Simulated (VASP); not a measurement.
Level of theory: PBE GGA, VASP's PBE PAW potentials (set 64) (plane waves; VASP 6.6.1).

VASP ran on this input.

KPOINTS:
```
Automatic
0
gamma
1 1 1
0 0 0
```

### POSCAR
```
Ga35N37
1
    4.8683178924    -8.4321738171     0.0000000000
    4.8683178924     8.4321738171     0.0000000000
    0.0000000000     0.0000000000    10.5562839808
Ga N
35 37
Direct
  0.2222220000   0.1111110000   0.2500000000
  0.1111110000   0.2222220000   0.0000000000
  0.2222220000   0.1111110000   0.7500000000
  0.1175180000   0.2245660000   0.5032000000
  0.2253840000   0.4496890000   0.2535480000
  0.1111110000   0.5555560000   0.0000000000
  0.2241110000   0.4523460000   0.7536580000
  0.1178080000   0.5571940000   0.5003930000
  0.2222220000   0.7777780000   0.2500000000
  0.1111110000   0.8888890000   0.0000000000
  0.2222220000   0.7777780000   0.7500000000
  0.1111110000   0.8888890000   0.5000000000
  0.5555560000   0.1111110000   0.2500000000
  0.4444440000   0.2222220000   0.0000000000
  0.5555560000   0.1111110000   0.7500000000
  0.4421790000   0.2200230000   0.4968720000
  0.5545870000   0.4384080000   0.2463480000
  0.4444440000   0.5555560000   0.0000000000
  0.5506660000   0.4390110000   0.7534650000
  0.5489310000   0.7764520000   0.2536410000
  0.4444440000   0.8888890000   0.0000000000
  0.5511310000   0.7777540000   0.7516880000
  0.4483590000   0.8872880000   0.4962310000
  0.8888890000   0.1111110000   0.2500000000
  0.7777780000   0.2222220000   0.0000000000
  0.8888890000   0.1111110000   0.7500000000
  0.7777780000   0.2222220000   0.5000000000
  0.8888890000   0.4444440000   0.2500000000
  0.7777780000   0.5555560000   0.0000000000
  0.8888890000   0.4444440000   0.7500000000
  0.7825300000   0.5571920000   0.5011580000
  0.8888890000   0.7777780000   0.2500000000
  0.7777780000   0.8888890000   0.0000000000
  0.8888890000   0.7777780000   0.7500000000
  0.7724160000   0.8847980000   0.5036150000
  0.2222220000   0.1111110000   0.4385000000
  0.1111110000   0.2222220000   0.1885000000
  0.2222220000   0.1111110000   0.9385000000
  0.1111110000   0.2222220000   0.6885000000
  0.2174900000   0.4446560000   0.4347650000
  0.1111110000   0.5555560000   0.1885000000
  0.2222220000   0.4444440000   0.9385000000
  0.1111110000   0.5555560000   0.6885000000
  0.2222220000   0.7777780000   0.4385000000
  0.1111110000   0.8888890000   0.1885000000
  0.2222220000   0.7777780000   0.9385000000
  0.1111110000   0.8888890000   0.6885000000
  0.5555560000   0.1111110000   0.4385000000
  0.4444440000   0.2222220000   0.1885000000
  0.5555560000   0.1111110000   0.9385000000
  0.4444440000   0.2222220000   0.6885000000
  0.5564100000   0.4405510000   0.4431410000
  0.4444440000   0.5555560000   0.1885000000
  0.4491410000   0.5550940000   0.4980370000
  0.5555560000   0.4444440000   0.9385000000
  0.4491910000   0.5598330000   0.6840960000
  0.5534980000   0.7775950000   0.4405040000
  0.4444440000   0.8888890000   0.1885000000
  0.5555560000   0.7777780000   0.9385000000
  0.4444440000   0.8888890000   0.6885000000
  0.8888890000   0.1111110000   0.4385000000
  0.7777780000   0.2222220000   0.1885000000
  0.8888890000   0.1111110000   0.9385000000
  0.7777780000   0.2222220000   0.6885000000
  0.8888890000   0.4444440000   0.4385000000
  0.7777780000   0.5555560000   0.1885000000
  0.8888890000   0.4444440000   0.9385000000
  0.7777780000   0.5555560000   0.6885000000
  0.8888890000   0.7777780000   0.4385000000
  0.7777780000   0.8888890000   0.1885000000
  0.8888890000   0.7777780000   0.9385000000
  0.7777780000   0.8888890000   0.6885000000
```

### INCAR
```
LREAL = Auto   ! projection in real space or not
ENCUT = 400   ! plane-wave cut-off (eV)
SYSTEM = Ga35N37
EDIFFG = -0.03   ! ionic stop
LORBIT = 10
SIGMA = 0.05   ! width (eV)
NELMIN = 4
LMAXMIX = 4
ISMEAR = 0   ! Gaussian
EDIFF = 1E-5   ! SCF stop (eV)
IBRION = 2   ! conjugate gradients
ISIF = 2
MAGMOM = 72*0.0139
NSW = 60
ISYM = 0
LWAVE = .TRUE.
ALGO = Fast
ISPIN = 2
NELM = 100   ! most electronic steps
NELECT = 291.0
LASPH = .TRUE.
GGA = PE
PREC = Normal
LCHARG = .FALSE.
NUPDOWN = 1
```

POTCAR, in this order: Ga N (PBE.64 set). Program: vasp_gam.

The run wrote:

**OSZICAR**
```
...
RMM:   5    -0.427443269045E+03    0.84774E-05   -0.81155E-05   661   0.184E-02
  36 F= -.42744327E+03 E0= -.42744327E+03  d E =-.231985E-02  mag=     1.0000
       N       E                     dE             d eps       ncg     rms          rms(c)
DAV:   1    -0.427443860237E+03   -0.58271E-03   -0.41793E-01   732   0.142E+00    0.140E-01
RMM:   2    -0.427444334670E+03   -0.47443E-03   -0.84689E-03   743   0.170E-01    0.779E-02
RMM:   3    -0.427444336406E+03   -0.17364E-05   -0.10775E-03   793   0.629E-02    0.514E-02
RMM:   4    -0.427444308448E+03    0.27958E-04   -0.16010E-04   675   0.249E-02    0.314E-02
RMM:   5    -0.427444301007E+03    0.74412E-05   -0.79536E-05   614   0.162E-02
  37 F= -.42744430E+03 E0= -.42744430E+03  d E =-.103196E-02  mag=     1.0000
       N       E                     dE             d eps       ncg     rms          rms(c)
DAV:   1    -0.427444306697E+03    0.17519E-05   -0.19284E-02   824   0.305E-01    0.314E-02
RMM:   2    -0.427444331577E+03   -0.24881E-04   -0.41580E-04   738   0.380E-02    0.182E-02
RMM:   3    -0.427444332351E+03   -0.77363E-06   -0.53370E-05   523   0.142E-02    0.122E-02
RMM:   4    -0.427444331447E+03    0.90394E-06   -0.84529E-06   443   0.587E-03
  38 F= -.42744433E+03 E0= -.42744433E+03  d E =-.106240E-02  mag=     1.0000
       N       E                     dE             d eps       ncg     rms          rms(c)
DAV:   1    -0.427445039478E+03   -0.70713E-03   -0.20868E-01   732   0.103E+00    0.975E-02
RMM:   2    -0.427445297093E+03   -0.25762E-03   -0.39084E-03   734   0.117E-01    0.460E-02
RMM:   3    -0.427445316742E+03   -0.19650E-04   -0.54484E-04   782   0.447E-02    0.324E-02
RMM:   4    -0.427445305194E+03    0.11548E-04   -0.67245E-05   583   0.171E-02    0.187E-02
RMM:   5    -0.427445302477E+03    0.27170E-05   -0.19733E-05   469   0.896E-03
  39 F= -.42744530E+03 E0= -.42744530E+03  d E =-.971030E-03  mag=     1.0000
       N       E                     dE             d eps       ncg     rms          rms(c)
DAV:   1    -0.427444173914E+03    0.11313E-02   -0.18148E+00   732   0.304E+00    0.292E-01
RMM:   2    -0.427446442804E+03   -0.22689E-02   -0.34451E-02   736   0.348E-01    0.138E-01
RMM:   3    -0.427446598892E+03   -0.15609E-03   -0.46997E-03   794   0.132E-01    0.963E-02
RMM:   4    -0.427446499835E+03    0.99057E-04   -0.59716E-04   759   0.507E-02    0.566E-02
RMM:   5    -0.427446474012E+03    0.25823E-04   -0.17772E-04   717   0.275E-02    0.173E-02
RMM:   6    -0.427446478334E+03   -0.43219E-05   -0.50255E-05   554   0.132E-02
  40 F= -.42744648E+03 E0= -.42744648E+03  d E =-.214689E-02  mag=     1.0000
       N       E                     dE             d eps       ncg     rms          rms(c)
DAV:   1    -0.427447081204E+03   -0.60719E-03   -0.25788E-01   732   0.115E+00    0.106E-01
RMM:   2    -0.427447409981E+03   -0.32878E-03   -0.48458E-03   736   0.131E-01    0.501E-02
RMM:   3    -0.427447432367E+03   -0.22386E-04   -0.64487E-04   790   0.491E-02    0.336E-02
RMM:   4    -0.427447419126E+03    0.13241E-04   -0.83009E-05   622   0.190E-02    0.182E-02
RMM:   5    -0.427447416694E+03    0.24319E-05   -0.26409E-05   477   0.104E-02
  41 F= -.42744742E+03 E0= -.42744742E+03  d E =-.938361E-03  mag=     1.0000
       N       E                     dE             d eps       ncg     rms          rms(c)
DAV:   1    -0.427446404726E+03    0.10144E-02   -0.14029E+00   732   0.267E+00    0.248E-01
RMM:   2    -0.427448181577E+03   -0.17769E-02   -0.26247E-02   735   0.304E-01    0.117E-01
RMM:   3    -0.427448297939E+03   -0.11636E-03   -0.34758E-03   795   0.114E-01    0.786E-02
RMM:   4    -0.427448222341E+03    0.75599E-04   -0.44700E-04   753   0.442E-02    0.420E-02
RMM:   5    -0.427448207506E+03    0.14834E-04   -0.14094E-04   702   0.245E-02    0.144E-02
RMM:   6    -0.427448210274E+03   -0.27677E-05   -0.34533E-05   507   0.111E-02
  42 F= -.42744821E+03 E0= -.42744821E+03  d E =-.173194E-02  mag=     1.0000
       N       E                     dE             d eps       ncg     rms          rms(c)
DAV:   1    -0.427448204815E+03    0.26916E-05   -0.55964E-01   732   0.166E+00    0.156E-01
RMM:   2    -0.427448944873E+03   -0.74006E-03   -0.11445E-02   738   0.198E-01    0.826E-02
RMM:   3    -0.427448977057E+03   -0.32184E-04   -0.13932E-03   798   0.724E-02    0.558E-02
RMM:   4    -0.427448942040E+03    0.35018E-04   -0.19024E-04   720   0.281E-02    0.298E-02
RMM:   5    -0.427448936496E+03    0.55435E-05   -0.69243E-05   605   0.164E-02
  43 F= -.42744894E+03 E0= -.42744894E+03  d E =-.726222E-03  mag=     1.0000
       N       E                     dE             d eps       ncg     rms          rms(c)
DAV:   1    -0.427448932176E+03    0.98640E-05   -0.50552E-03   856   0.158E-01    0.166E-02
RMM:   2    -0.427448940814E+03   -0.86378E-05   -0.11628E-04   621   0.203E-02    0.981E-03
RMM:   3    -0.427448941542E+03   -0.72865E-06   -0.14264E-05   455   0.765E-03    0.709E-03
RMM:   4    -0.427448941493E+03    0.48778E-07   -0.27850E-06   394   0.335E-03
  44 F= -.42744894E+03 E0= -.42744894E+03  d E =-.731219E-03  mag=     1.0000
       N       E                     dE             d eps       ncg     rms          rms(c)
DAV:   1    -0.427449167765E+03   -0.22622E-03   -0.41489E-01   732   0.144E+00    0.134E-01
RMM:   2    -0.427449734365E+03   -0.56660E-03   -0.84534E-03   738   0.171E-01    0.713E-02
RMM:   3    -0.427449755378E+03   -0.21013E-04   -0.10465E-03   796   0.630E-02    0.460E-02
RMM:   4    -0.427449729335E+03    0.26044E-04   -0.12697E-04   694   0.234E-02    0.257E-02
RMM:   5    -0.427449723033E+03    0.63014E-05   -0.64797E-05   610   0.153E-02
  45 F= -.42744972E+03 E0= -.42744972E+03  d E =-.781540E-03  mag=     1.0000
       N       E                     dE             d eps       ncg     rms          rms(c)
DAV:   1    -0.427449663859E+03    0.65476E-04   -0.89393E-02   760   0.668E-01    0.626E-02
RMM:   2    -0.427449791722E+03   -0.12786E-03   -0.18699E-03   742   0.808E-02    0.343E-02
RMM:   3    -0.427449797034E+03   -0.53119E-05   -0.23158E-04   727   0.299E-02    0.220E-02
RMM:   4    -0.427449792122E+03    0.49127E-05   -0.32013E-05   485   0.117E-02
  46 F= -.42744979E+03 E0= -.42744979E+03  d E =-.850628E-03  mag=     1.0000
       N       E                     dE             d eps       ncg     rms          rms(c)
DAV:   1    -0.427450039080E+03   -0.24205E-03   -0.14987E-01   732   0.870E-01    0.786E-02
RMM:   2    -0.427450237439E+03   -0.19836E-03   -0.28067E-03   734   0.992E-02    0.393E-02
RMM:   3    -0.427450249994E+03   -0.12555E-04   -0.36659E-04   771   0.371E-02    0.257E-02
RMM:   4    -0.427450243048E+03    0.69458E-05   -0.47251E-05   549   0.143E-02
  47 F= -.42745024E+03 E0= -.42745024E+03  d E =-.450927E-03  mag=     1.0000
       N       E                     dE             d eps       ncg     rms          rms(c)
DAV:   1    -0.427449993206E+03    0.25679E-03   -0.36084E-01   732   0.135E+00    0.122E-01
RMM:   2    -0.427450467242E+03   -0.47404E-03   -0.67435E-03   734   0.154E-01    0.611E-02
RMM:   3    -0.427450495692E+03   -0.28451E-04   -0.86761E-04   794   0.574E-02    0.406E-02
RMM:   4    -0.427450478340E+03    0.17353E-04   -0.11947E-04   677   0.224E-02    0.233E-02
RMM:   5    -0.427450473425E+03    0.49151E-05   -0.40780E-05   541   0.128E-02
  48 F= -.42745047E+03 E0= -.42745047E+03  d E =-.681303E-03  mag=     1.0000
       N       E                     dE             d eps       ncg     rms          rms(c)
DAV:   1    -0.427450615989E+03   -0.13765E-03   -0.19797E-01   732   0.990E-01    0.925E-02
RMM:   2    -0.427450886057E+03   -0.27007E-03   -0.37302E-03   740   0.113E-01    0.443E-02
RMM:   3    -0.427450904676E+03   -0.18619E-04   -0.49207E-04   783   0.425E-02    0.296E-02
RMM:   4    -0.427450896358E+03    0.83182E-05   -0.59445E-05   566   0.161E-02
  49 F= -.42745090E+03 E0= -.42745090E+03  d E =-.422933E-03  mag=     1.0000
```

### OUTCAR
```
------------------------ aborting loop because EDIFF is reached ----------------------------------------
  FORCE on cell =-STRESS in cart. coord.  units (eV):
  Direction    XX          YY          ZZ          XY          YZ          ZX
  --------------------------------------------------------------------------------------
  Total        8.9746665      9.3204046     -4.8971382     -0.0547424     -0.0207885      0.0656226
  in kB       16.5908778     17.2300211     -9.0530184     -0.1011988     -0.0384304      0.1213122
  external PRESSURE =       8.2559601 kB  Pullay stress =       0.0000000 kB
  volume of cell :      866.68
      direct lattice vectors                 reciprocal lattice vectors
     4.868317892 -8.432173817  0.000000000     0.102704879 -0.059296690  0.000000000
     4.868317892  8.432173817  0.000000000     0.102704879  0.059296690  0.000000000
     0.000000000  0.000000000 10.556283981     0.000000000  0.000000000  0.094730305
  FREE ENERGIE OF THE ION-ELECTRON SYSTEM (eV)
  ---------------------------------------------------
  free  energy   TOTEN  =      -427.4508963581 eV

  energy  without entropy=     -427.4508963581  energy(sigma->0) =     -427.45089636

 total charge

# of ion       s       p       d       tot
------------------------------------------
    1        0.997   1.347   0.357   2.702
    2        0.999   1.339   0.354   2.692
    3        0.997   1.357   0.363   2.716
    4        1.003   1.388   0.379   2.770
    5        0.996   1.348   0.360   2.704
    6        0.999   1.339   0.354   2.692
    7        1.029   1.276   0.329   2.633
    8        1.003   1.389   0.379   2.771
    9        0.997   1.346   0.357   2.700
   10        0.998   1.352   0.360   2.710
   11        0.997   1.356   0.362   2.715
   12        0.997   1.358   0.364   2.718
   13        0.995   1.340   0.355   2.689
   14        0.998   1.338   0.354   2.690
   15        1.000   1.351   0.358   2.710
   16        1.003   1.387   0.378   2.768
   17        0.996   1.343   0.358   2.696
   18        0.997   1.343   0.359   2.699
   19        1.026   1.283   0.332   2.641
   20        0.996   1.344   0.358   2.697
   21        0.998   1.337   0.353   2.688
   22        1.026   1.285   0.333   2.644
   23        1.003   1.388   0.378   2.769
   24        0.995   1.339   0.355   2.688
   25        0.996   1.347   0.358   2.701
   26        1.000   1.350   0.358   2.708
   27        0.993   1.342   0.357   2.691
   28        0.995   1.340   0.355   2.691
   29        0.998   1.338   0.354   2.691
   30        1.000   1.351   0.358   2.710
   31        1.003   1.388   0.378   2.769
   32        0.997   1.346   0.357   2.700
   33        0.998   1.338   0.353   2.689
   34        0.997   1.357   0.363   2.716
   35        1.003   1.389   0.378   2.770
   36        1.236   2.453   0.000   3.690
   37        1.240   2.444   0.000   3.684
   38        1.240   2.449   0.000   3.689
   39        1.244   2.444   0.000   3.688
   40        1.256   2.392   0.000   3.649
   41        1.240   2.444   0.000   3.684
   42        1.244   2.436   0.000   3.680
   43        1.244   2.444   0.000   3.688
   44        1.236   2.453   0.000   3.689
   45        1.239   2.448   0.000   3.687
   46        1.240   2.449   0.000   3.689
   47        1.240   2.451   0.000   3.691
   48        1.244   2.448   0.000   3.692
   49        1.240   2.444   0.000   3.684
   50        1.240   2.445   0.000   3.685
   51        1.243   2.446   0.000   3.689
   52        1.258   2.386   0.000   3.644
   53        1.239   2.444   0.000   3.683
   54        1.407   2.164   0.000   3.571
   55        1.243   2.437   0.000   3.680
   56        1.278   2.531   0.000   3.809
   57        1.258   2.386   0.000   3.644
   58        1.240   2.443   0.000   3.683
   59        1.243   2.437   0.000   3.680
   60        1.243   2.446   0.000   3.689
   61        1.244   2.449   0.000   3.692
   62        1.238   2.449   0.000   3.687
   63        1.241   2.444   0.000   3.685
   64        1.241   2.443   0.000   3.684
   65        1.244   2.449   0.000   3.692
   66        1.240   2.444   0.000   3.684
   67        1.241   2.445   0.000   3.686
   68        1.243   2.446   0.000   3.689
   69        1.236   2.453   0.000   3.689
   70        1.240   2.444   0.000   3.684
   71        1.240   2.450   0.000   3.689
   72        1.243   2.446   0.000   3.689
--------------------------------------------------
tot         81.189 137.284  12.557 231.030

 magnetization (x)

# of ion       s       p       d       tot
------------------------------------------
    1        0.008   0.000  -0.000   0.008
    2        0.008  -0.000  -0.000   0.008
    3        0.008  -0.000  -0.000   0.007
    4        0.004   0.001   0.000   0.005
    5        0.006   0.000   0.000   0.007
    6        0.008  -0.000  -0.000   0.008
    7        0.012   0.000   0.000   0.012
    8        0.004   0.001   0.000   0.005
    9        0.008   0.000  -0.000   0.008
...
```
(Selected blocks of OUTCAR.)

**CONTCAR**
```
Ga35N37
   1.00000000000000
     4.8683178924000003   -8.4321738171000007    0.0000000000000000
     4.8683178924000003    8.4321738171000007    0.0000000000000000
     0.0000000000000000    0.0000000000000000   10.5562839808000000
  Ga              N
    35    37
Direct
     0.2222616177665751    0.1112241971233529    0.2498321437141899
     0.1112195442719330    0.2215844199183213    0.0011034744761101
     0.2216826786099959    0.1098064162399247    0.7508967825893748
     0.1117020078010085    0.2231033187034751    0.4972287633801279
     0.2234750366654491    0.4447833398999649    0.2552971374032542
     0.1112055594283620    0.5559904202315796    0.0009709934718431
     0.2061055456618701    0.4363985291145324    0.7509577103764703
     0.1117337635998717    0.5551285012789581    0.4972767577549813
     0.2220690949633196    0.7772068735672483    0.2498696679544217
     0.1109780680973399    0.8887976712398846    0.0008267595847364
     0.2216228946832711    0.7785941661442619    0.7509244786895470
     0.1111256990276269    0.8888989627077999    0.4989038218584385
     0.5553176374839877    0.1108597770770449    0.2506031241422461
     0.4439995386590196    0.2218219798430026    0.0011893340511452
     0.5565759417543028    0.1116573592903692    0.7500545998254645
     0.4447545702065235    0.2227952000271480    0.4977498837649634
     0.5544970732387213    0.4449736007411069    0.2558400139122878
     0.4445053238161762    0.5554991647181891    0.0024022055294563
     0.5641990530982578    0.4362408911565973    0.7510448162823045
     0.5543903918759564    0.7758321128776814    0.2557803047332290
     0.4438590754042282    0.8886956047048282    0.0011839709268664
     0.5641230601046890    0.7947383987422194    0.7511033013636108
     0.4446525655685223    0.8883690369820780    0.4977319289728276
     0.8886450687564768    0.1107100833822198    0.2505226177414339
     0.7777852344777905    0.2222152875986877    0.0006859439965536
     0.8891231845576809    0.1117367183014438    0.7500077873758555
     0.7778921993195496    0.2222161934570662    0.4973036063914916
     0.8886982030978062    0.4442766207025467    0.2505473516768194
     0.7782153240838425    0.5558752303042680    0.0011122884082417
     0.8891092503803824    0.4439810228625354    0.7499613779901487
     0.7774045597743039    0.5553400273158540    0.4978120214592533
     0.8880406283214828    0.7771736690843816    0.2498839784218770
     0.7780710251773721    0.8886391219374091    0.0012447220457702
     0.8905748141560316    0.7786413439639226    0.7510299801459471
     0.7773637620247804    0.8886585362349274    0.4978504342113617
     0.2219950951594884    0.1104614894511477    0.4381060275025702
     0.1115319141156085    0.2227778252694889    0.1879409197286775
     0.2222616984894471    0.1109685557690601    0.9384467187043545
     0.1115944441798011    0.2209840356042702    0.6875670854192747
     0.2077448369062247    0.4371540609416670    0.4383243459373303
     0.1114457449069593    0.5549780571367284    0.1878556408669030
     0.2239589044526515    0.4451881583978460    0.9357862560201685
     0.1115344498724411    0.5572519957065750    0.6875362105868367
     0.2219511474343463    0.7781146458056922    0.4382119408777785
     0.1106478357153395    0.8885579330927836    0.1882468650564447
     0.2221704536466830    0.7777729632197378    0.9384154050165332
     0.1112631256692115    0.8890276049929158    0.6880244045275362
     0.5552308749113937    0.1107994928054786    0.4382330641554468
     0.4445779102976783    0.2229389106421415    0.1881428888152777
     0.5554543080737278    0.1110449542837454    0.9379387747765484
     0.4431131030712354    0.2206235579994109    0.6878828542225488
     0.5625294781546012    0.4376320418104105    0.4394778721861067
     0.4443092433509530    0.5553413537983973    0.1888613410010643
     0.4460657976135987    0.5564701975186757    0.5419065098698770
     0.5548020433969169    0.4452565404673840    0.9357904289594743
     0.4474184761580716    0.5572707417259137    0.6592878449390108
     0.5625202540075892    0.7913904312051180    0.4393885979654066
     0.4444472455657142    0.8880461316217634    0.1881953872607757
     0.5546825076814267    0.7760563537968844    0.9357787172513680
     0.4431330196950242    0.8892646454686106    0.6878829281300582
     0.8889886935341687    0.1107181983081684    0.4381202227060417
     0.7776227898733334    0.2220031997719465    0.1880123865344953
     0.8889130687281331    0.1110097295295160    0.9379636785487059
     0.7780950936977460    0.2223520227259161    0.6873437813951992
     0.8890689375801459    0.4448340592067743    0.4380596954832980
     0.7764134164359784    0.5548298596670066    0.1880642527860393
     0.8890362601168218    0.4444354220100164    0.9377945820433827
     0.7799172518356033    0.5571742089662760    0.6879973060328478
     0.8895104105244481    0.7780836497831907    0.4382526618518529
     0.7762655886945409    0.8878080079157058    0.1881585280423718
     0.8888136945926088    0.7776220603053982    0.9385515362700787
     0.7797858859458101    0.8892991058034208    0.6880782539055856
```

At this cut-off the stress carries a Pulay error, which pulls relaxed volumes low. The cell is charged, with a uniform compensating background. The supercell is sampled at Γ alone, which is coarse: total energies, pressure and levels can be off, energies of defects by several tenths of an eV.

The cell is a supercell with a defect, built from GaN (wurtzite): N_Ga, charge -1. The site moments show the unpaired electron spread thinly over the whole cell, mostly in s states, as in the conduction band. So this run describes a neutral antisite plus a band electron, not a -1 state bound to the defect.
